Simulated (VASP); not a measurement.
Calculation: PBE GGA, VASP's PBE PAW potentials (set 64) (plane waves; VASP).

Input for VASP

KPOINTS:
```
Automatic
0
G
 4 4 4
0 0 0
```

**INCAR**
```
SYSTEM = Al4Ga4As8
PREC = Accurate; ENCUT = 400; LREAL = Auto
LASPH = T
EDIFF = 1E-6; NELM = 100; ALGO = Normal
LMAXMIX = 4
ISMEAR = 0; SIGMA = 0.05
GGA = PE
LWAVE = T; LCHARG = F
```

### POSCAR
```
Al4Ga4As8
8.1154320
  0.0000000000   0.7071067808   0.7071067808
  0.7071837202   0.0000234493   0.7070833315
  0.7071837202   0.7070833315   0.0000234493
Al As Ga
4 8 4
Cartesian
  1.4140812669   0.7071067808   0.7071067808
  0.3535967541   0.3538567131   0.0003267720
  0.7068975467   0.3535533904   0.3535533904
  0.3535967541   0.3532500678   0.7067800089
  0.1767998442   0.1767914976   0.1757461959
  0.5309502296   0.5297582571   0.1762283160
  0.5309502296   0.1773485238   0.5308784649
  0.8839835645   0.5292995863   0.5303448880
  0.1767998442   0.5303152832   0.5313605849
  0.5299154341   0.8843677156   0.5308377745
  0.5299154341   0.5298458459   0.8833757870
  0.8839835645   0.8849139752   0.8838686735
  0.3535928070   0.0001627021   0.3536926432
  0.0001824209   0.3535533904   0.3535533904
  0.3535928070   0.7069440786   0.3534141375
  0.7073661411   0.7071067808   0.7071067808
```

POTCAR, in this order: Al As Ga_d (PBE.64 set). Program: vasp_std.

What VASP printed:

File OUTCAR:
```
 ion  position               nearest neighbor table
   1  0.000  1.000  1.000-   6 2.48   7 2.48   5 2.48   9 2.48
   2  0.000  0.000  0.500-   6 2.48   5 2.48   8 2.48  10 2.48
   3  0.000  0.500  0.500-   6 2.48   7 2.48   8 2.48  12 2.48
   4  0.500  0.500  0.000-   7 2.48   9 2.48  12 2.48  11 2.48
   5  0.124  0.124  0.126-   2 2.48   1 2.48  14 2.49  13 2.49
   6  0.124  0.125  0.625-   2 2.48   1 2.48   3 2.48  15 2.49
   7  0.125  0.625  0.125-   4 2.48   3 2.48   1 2.48  13 2.49
   8  0.124  0.626  0.624-   2 2.48   3 2.48  16 2.49  13 2.49
   9  0.626  0.126  0.124-   4 2.48   1 2.48  14 2.49  15 2.49
  10  0.626  0.125  0.625-   2 2.48  14 2.49  16 2.49  15 2.49
  11  0.625  0.625  0.125-   4 2.48  14 2.49  16 2.49  13 2.49
  12  0.626  0.624  0.626-   4 2.48   3 2.48  16 2.49  15 2.49
  13  0.000  0.500  0.000-  11 2.49   8 2.49   5 2.49   7 2.49
  14  0.500  0.000  0.000-  10 2.49  11 2.49   5 2.49   9 2.49
  15  0.500  0.000  0.500-  10 2.49   9 2.49  12 2.49   6 2.49
  16  0.500  0.500  0.500-  10 2.49  11 2.49   8 2.49  12 2.49
  LATTYP: Found a body centered orthorhombic cell.
 ALAT       =     8.1148937426
 B/A-ratio  =     1.0000663290
 C/A-ratio  =     1.4144612548
 Subroutine PRICEL returns:
 Original cell was already a primitive cell.
 Subroutine GETGRP returns: Found  4 space group operations
The static configuration has the point symmetry C_2 .
 The point group associated with its full space group is C_2v.
The dynamic configuration has the point symmetry C_2 .
 Subroutine INISYM returns: Found  4 space group operations
 Subroutine IBZKPT returns following result:
 Found     18 irreducible k-points:

 Following reciprocal coordinates:
            Coordinates               Weight
  0.000000  0.000000  0.000000      1.000000
  0.250000  0.000000  0.000000      4.000000
  0.500000  0.000000  0.000000      2.000000
  0.000000  0.250000 -0.000000      4.000000
  0.250000  0.250000  0.000000      4.000000
  0.500000  0.250000  0.000000      8.000000
 -0.250000  0.250000 -0.000000      8.000000
...
```

File OSZICAR:
```
       N       E                     dE             d eps       ncg     rms          rms(c)
DAV:   1     0.787545532764E+03    0.78755E+03   -0.36723E+04  2262   0.156E+03
DAV:   2     0.646566434178E+02   -0.72289E+03   -0.70239E+03  2612   0.425E+02
DAV:   3    -0.627710875476E+02   -0.12743E+03   -0.12252E+03  2642   0.145E+02
DAV:   4    -0.717727191602E+02   -0.90016E+01   -0.89065E+01  2856   0.402E+01
DAV:   5    -0.720590113086E+02   -0.28629E+00   -0.28495E+00  2988   0.690E+00    0.845E+00
DAV:   6    -0.707508493597E+02    0.13082E+01   -0.25426E+00  3228   0.116E+01    0.481E+00
DAV:   7    -0.705793984477E+02    0.17145E+00   -0.14994E+00  2690   0.402E+00    0.163E+00
DAV:   8    -0.705841170465E+02   -0.47186E-02   -0.18259E-01  2912   0.401E+00    0.335E-01
DAV:   9    -0.705866146887E+02   -0.24976E-02   -0.19433E-02  2684   0.204E+00    0.146E-01
DAV:  10    -0.705875063850E+02   -0.89170E-03   -0.45198E-03  3172   0.664E-01    0.932E-02
DAV:  11    -0.705882102668E+02   -0.70388E-03   -0.19648E-03  2502   0.257E-01    0.251E-02
DAV:  12    -0.705882203147E+02   -0.10048E-04   -0.17811E-04  2960   0.111E-01    0.133E-02
DAV:  13    -0.705882310769E+02   -0.10762E-04   -0.44784E-05  2486   0.108E-01    0.501E-03
DAV:  14    -0.705882334699E+02   -0.23930E-05   -0.14982E-05  3394   0.403E-02    0.202E-03
DAV:  15    -0.705882340681E+02   -0.59819E-06   -0.10725E-06  1586   0.688E-03
   1 F= -.70588234E+02 E0= -.70588234E+02  d E =-.206273E-10
```

### OUTCAR
```
------------------------ aborting loop because EDIFF is reached ----------------------------------------
  FORCE on cell =-STRESS in cart. coord.  units (eV):
  Direction    XX          YY          ZZ          XY          YZ          ZX
  --------------------------------------------------------------------------------------
  Total       -0.0144673     -0.0290041     -0.0290041     -0.0000000     -0.0049175      0.0000000
  in kB       -0.0613283     -0.1229507     -0.1229507     -0.0000000     -0.0208457      0.0000000
  external PRESSURE =      -0.1024099 kB  Pullay stress =       0.0000000 kB
  volume of cell :      377.95
      direct lattice vectors                 reciprocal lattice vectors
     0.000000000  5.738476996  5.738476996    -0.087121653  0.087131133  0.087131133
     5.739101393  0.000190301  5.738286695     0.087121653 -0.087136912  0.087136912
     5.739101393  5.738286695  0.000190301     0.087121653  0.087136912 -0.087136912
 POSITION                                       TOTAL-FORCE (eV/Angst)
 -----------------------------------------------------------------------------------
     11.47588      5.73848      5.73848        -0.005480     -0.000000      0.000000
      2.86959      2.87170      0.00265        -0.000614      0.007253      0.007253
      5.73678      2.86924      2.86924        -0.005480     -0.000000     -0.000000
      2.86959      2.86678      5.73583        -0.000614     -0.007253     -0.007253
      1.43481      1.43474      1.42626        -0.000468     -0.002202     -0.010952
      4.30889      4.29922      1.43017         0.009598     -0.003507     -0.003507
      4.30889      1.43926      4.30831         0.009598      0.003507      0.003507
      7.17391      4.29549      4.30398        -0.000468     -0.010952     -0.002202
      1.43481      4.30374      4.31222        -0.000468      0.002202      0.010952
      4.30049      7.17703      4.30798        -0.005210      0.005400      0.005400
      4.30049      4.29993      7.16898        -0.005210     -0.005400     -0.005400
      7.17391      7.18146      7.17298        -0.000468      0.010952      0.002202
      2.86956      0.00132      2.87037         0.000168      0.001842      0.001842
      0.00148      2.86924      2.86924         0.002474     -0.000000      0.000000
      2.86956      5.73716      2.86811         0.000168     -0.001842     -0.001842
      5.74058      5.73848      5.73848         0.002474     -0.000000     -0.000000
 -----------------------------------------------------------------------------------
    total drift:                               -0.006520      0.000007      0.000006
  FREE ENERGIE OF THE ION-ELECTRON SYSTEM (eV)
  ---------------------------------------------------
  free  energy   TOTEN  =       -70.5882340681 eV

  energy  without entropy=      -70.5882340681  energy(sigma->0) =      -70.58823407
```
(Selected blocks of OUTCAR.)
